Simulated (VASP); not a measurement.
Li$_{2}$S (antifluorite), at 0.96 of the tabulated volume:

```
CELL_PARAMETERS angstrom
      0.00000     2.82135     2.82135
      2.82135     0.00000     2.82135
      2.82135     2.82135     0.00000
ATOMIC_POSITIONS crystal
  Li 0.25000 0.25000 0.25000
  Li 0.75000 0.75000 0.75000
  S  0.00000 0.00000 0.00000
```

The lowest empty band near X, direction across the valley's axis, from mBJ (TB09) with spin-orbit coupling in VASP (PAW); its two spin partners are averaged. The gap over the points computed is 4.85 eV, and the next band on that side lies 3.35 eV away at the edge.

Numerical set-up: 520 eV cut-off, 8×8×8 Γ-centred mesh, Gaussian smearing of 0.050 eV, potentials Li_sv S.

```csv
distance from the edge in k (1/Å),distance in energy (meV)
0.018,3.2
0.025,6.1
0.035,12.0
0.050,24.3
0.070,47.6
```

Fit E(1 + αE) = ħ²k²/2m* (ħ²/2m0 = 3.810 eV Å²) and predict the row at 0.095 1/Å.

The rows don't resolve α, so a parabola serves: the electron mass is m* = 0.392 m0, and so 87.7 meV. The run gave 87.2 meV, -0.5 meV from the fit.

Left out are points under 3 meV from the edge, since the levels carry 0.1 meV, and points farther than half the way to the next band.

The compound is Li2S in the antifluorite structure. The cell was not relaxed at this level.
